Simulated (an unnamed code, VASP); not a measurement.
# Cross-check of PdS2 between VASP and the unnamed code, part 3 of 3

Wanted: the spread between two codes on one cell, functional and k mesh. The cell is taken from a series of runs on this material, whose earlier steps may have relaxed, scaled, displaced or heated it; both programs get it as it stands.

VASP 6.6.1 and the unnamed code.

So far: The structure; the unnamed code: zone-centre phonons, PBE, pair 1; VASP: zone-centre phonons, PBE, pair 1; Comparison.

## (5) VASP: zone-centre phonons, PBE, pair 2

Level of this step: PBE; plane waves and PAW (Pd, S) (VASP).

Second derivatives magnify differences that forces hide, and they need a tight electronic threshold.

File INCAR:

```
SYSTEM = PdS2
PREC = Accurate
ENCUT = 500
EDIFF = 1E-08
NELM = 120
ISMEAR = 1
SIGMA = 0.2
LREAL = .FALSE.
ALGO = Normal
GGA = PE
NBANDS = 17
LASPH = .TRUE.
LORBIT = 11
LWAVE = .FALSE.
LCHARG = .FALSE.
ISIF = 2
IBRION = 8
GGA_COMPAT = .FALSE.
NELMDL = -8
KPAR = 2
```

File POSCAR:

```
PdS2
1.0
    3.9468120658      0.0000000000      0.0000000000
   -1.9734060329      3.4180395129      0.0000000000
    0.0000000000      0.0000000000     30.0000000000
Pd S
1 2
Direct
    0.3333333333      0.6666666667      0.3333333333
    0.6666666666      0.3333333334      0.3678066893
    0.6666666666      0.3333333334      0.2988599773
```

File KPOINTS:

```
Automatic mesh
0
Gamma
12 12 1
0 0 0
```

PAW data sets: Pd and S (PBE family, release 64).

On the command line:

```bash
$ mpirun -np 2 vasp_std
```

Numbers of over 12 decimals in the logs are rounded to 6 here.

What it wrote:

```text
[... set-up lines as in an earlier step ...]
 entering main loop
       N       E                     dE             d eps       ncg     rms          rms(c)
DAV:   1     0.174482078711E+03    0.17448E+03   -0.64480E+03   646   0.854E+02
DAV:   2     0.641944806065E+01   -0.16806E+03   -0.16177E+03  1102   0.163E+02
DAV:   3    -0.131233027013E+02   -0.19543E+02   -0.19367E+02   832   0.701E+01
DAV:   4    -0.134933640910E+02   -0.37006E+00   -0.36921E+00   890   0.118E+01
[...]
DAV:  29    -0.132712833739E+02   -0.47305E-07    0.11219E-10   788   0.855E-05    0.103E-05
DAV:  30    -0.132712833861E+02   -0.12173E-07    0.28651E-10   600   0.377E-05    0.109E-05
DAV:  31    -0.132712833892E+02   -0.31321E-08    0.35507E-10   805   0.140E-05
   1 F= -.13271283E+02 E0= -.13271965E+02  d E =0.204556E-02
 Linear response reoptimize wavefunctions to high precision
DAV:   1    -0.132712833930E+02   -0.37053E-08    0.35110E-10   496   0.138E-05
DAV:   2    -0.132712833930E+02    0.90949E-12    0.36085E-10   718   0.432E-06
 Linear response DOF=           4
 Linear response progress:
[...]
RMM:  11    -0.101726609301E+00   -0.20805E-07    0.13417E-09  4727   0.438E-05    0.102E-05
RMM:  12    -0.101726629999E+00   -0.20698E-07   -0.17814E-08  4431   0.309E-05    0.420E-06
RMM:  13    -0.101726636207E+00   -0.62077E-08   -0.21843E-08  4676   0.223E-05    0.142E-06
 first order change of Fermi-energy  -0.12231E-04
 force on displaced ion       2 direction 1 :  -0.618  -0.002  -0.002
 Linear response progress:
  Degree of freedom:   4/  4
       N       E                     dE             d eps       ncg     rms          rms(c)
RMM:   1    -0.134534072891E+00   -0.13453E+00    0.14033E-03  1496   0.191E+00
RMM:   2    -0.132268121098E+00    0.22660E-02   -0.31426E-03  1089   0.339E-01    0.482E-01
RMM:   3    -0.132368232830E+00   -0.10011E-03   -0.66024E-04  1145   0.142E-01    0.278E-01
RMM:   4    -0.132633524931E+00   -0.26529E-03   -0.73720E-04  1171   0.137E-01    0.102E-01
[...]
RMM:  15    -0.132470735765E+00   -0.67572E-07   -0.92256E-08  1271   0.150E-04    0.131E-05
RMM:  16    -0.132470795433E+00   -0.59667E-07   -0.96651E-08  1270   0.761E-05    0.550E-06
RMM:  17    -0.132470794265E+00    0.11672E-08   -0.38973E-08  1269   0.455E-05    0.435E-06
 first order change of Fermi-energy  -0.10975E+01
 force on displaced ion       2 direction 3 :  -0.000   0.000 -14.335
 Linear response finished
```

Hardware: 2 MPI ranks of AMD EPYC 7R43 (Zen 3), shared host.

OUTCAR, selected parts (step 5):

```text
  Total       -0.6812627     -0.6812627     -0.2984221      0.0000000      0.0000000     -0.0000000
  in kB       -2.6969968     -2.6969968     -1.1813994      0.0000000      0.0000000     -0.0000000
  external PRESSURE =      -2.1917977 kB  Pullay stress =       0.0000000 kB

 POSITION                                       TOTAL-FORCE (eV/Angst)
 -----------------------------------------------------------------------------------
     -0.00000      2.27869     10.00000         0.000000     -0.000000     -0.000000
      1.97341      1.13935     11.03420         0.000000      0.000000     -0.133335
      1.97341      1.13935      8.96580        -0.000000      0.000000      0.133335
 -----------------------------------------------------------------------------------
    total drift:                                0.000000     -0.000000     -0.000030

[... 2 further parts left out ...]
```

## (6) the unnamed code: zone-centre phonons, PBE, pair 2

The same cell, functional, mesh and smearing now go to the unnamed code, which takes its cutoff from its data sets.

The cell is taken from a series of runs on this material, whose earlier steps may have relaxed, scaled, displaced or heated it; both programs get it as it stands.

File input.yaml:

```yaml
crystal:
  lattice:
    - [3.9468120658, 0.0, 0.0]
    - [-1.9734060329, 3.4180395129, 0.0]
    - [0.0, 0.0, 30.0]
  atoms:
    - { symbol: Pd, position: [0.3333333333, 0.6666666667, 0.3333333333] }
    - { symbol: S, position: [0.6666666667, 0.3333333333, 0.3678066893] }
    - { symbol: S, position: [0.6666666667, 0.3333333333, 0.2988599773] }
  periodic: [true, true, false]
kpoints:
  mp_grid: { grid: [12, 12, 1] }
hamiltonian:
  xc: pbe
  pseudopotentials: { kind: paw, paw: { folder: soft_1 } }
scf:
  occupations: { method: methfessel_paxton, width: 0.2 }
output:
  eigenvalues: true
phonons:
  method: dfpt
```

On the command line:

```bash
$ dft run input.yaml --threads 4 --pin off --max-ram 16384MiB --backend cpu --events-out ev --progress --plain --runs-dir out
```

What it wrote:

```text
[...]
Crystal: 3 atoms, lattice volume = 404.711 Å³
Basis set: ecut = 420 eV, 7973 PW (Γ), exchange–correlation on 54×54×432 points (8 copies of the dense FFT grid, shifted against one another)
Bands: 19, of which v1, the nominal top of the filled ones, is band 15 counted from 1 (14 counted from 0)
Symmetry: 12 space group operations
k-points: 43 of 144 (irreducible under 2 space group operations, time reversal used)
[...]
k-point 2: bands = [... 11 lower, -6.2927, -5.1397, -4.7416, -4.6886, -3.9708, -2.7184, -1.6747, -0.0419]
  k-point 42: bands = [... 11 lower, -7.0462, -6.8623, -5.9699, -5.9689, -3.5726, -1.8921, 1.1134, 1.3121]
[...]
ASR residual: 4.192e-5 → 0.000e0 eV/Å²; symmetrization residual: 2.056e-5 eV/Å²
  ASR residual per site (eV/Å²): 9.38e-6 4.19e-5 4.19e-5
  Γ frequencies (cm⁻¹): -143.03 -143.03 0.00 0.00 0.00 91.93 149.85 149.85 496.87
[...]
[key lines of the parts left out:]
SCF converged after 12 iterations
Free energy (F): -8776.817755 eV
Fermi energy:    -4.194262 eV
```

Wall time 64 s (4 threads of Arm Neoverse V1, shared host); peak memory 1.5 GiB.

## (7) Comparison

What differs besides the data sets and the points named for the pairs above, as far as they apply: the data sets hold 30 valence electrons in the unnamed code (on its PAW soft_1 files) and 22 in VASP. Total energies have different zeros and are not compared.

Both answers:

```csv
quantity,unnamed code,VASP,difference
"optical mode 1 to 2 (imaginary, printed as negative) (cm⁻¹)",-143.0,-143.9,+0.9
optical mode 3 (cm⁻¹),91.9,93.4,-1.61 %
optical mode 4 to 5 (cm⁻¹),149.8,153.0,-2.04 %
optical mode 6 (cm⁻¹),496.9,487.6,+1.90 %
```

Modes are paired by rising frequency, not by their patterns, so a pair may set unlike modes beside each other; they are those without the splitting of longitudinal modes. Where the cell holds vacuum, a pressure given here is an average over it and none of the material.

## (8) Results

```
r.m.s. difference of the optical zone-centre modes, each program's sorted by frequency (zone-centre phonons, PBE, pair 1) : 4.1 cm⁻¹
difference in optical mode 3 (zone-centre phonons, PBE, pair 1)                                                           : -2.3 %
r.m.s. difference of the optical zone-centre modes, each program's sorted by frequency (zone-centre phonons, PBE, pair 2) : 4.3 cm⁻¹
difference in optical mode 4 to 5 (zone-centre phonons, PBE, pair 2)                                                      : -2.0 %
```

In words: The r.m.s. difference of the optical zone-centre modes, each program's sorted by frequency is 4.1 cm⁻¹ (zone-centre phonons, PBE, pair 1). The data sets hold unlike numbers of valence electrons (30 in the unnamed code and 22 in VASP), so part of the differences may come from the potentials. Among the rows given in per cent, the largest difference of the zone-centre phonons, PBE, pair 1 pair is in optical mode 3, -2.3 %. Among the rows given in per cent, the largest difference of the zone-centre phonons, PBE, pair 2 pair is in optical mode 4 to 5, -2.0 %. How closely two codes agree says nothing of how well the functional describes the real material.

[Lines on the potential files, build, host, timing and source positions are cut from VASP's logs without a mark.]

[Logs are printed without paths, hosts, clocks, repeated set-up lines and the standing remarks that a program may print on its own settings, such as how far it seeks lower states.]

[Hosts, paths, dates, database ids (printed as entryN), source tags and the programs' standing remarks are cut or masked in the printed files.]

[VASP runs that did not converge can be left out without a line of their own.]
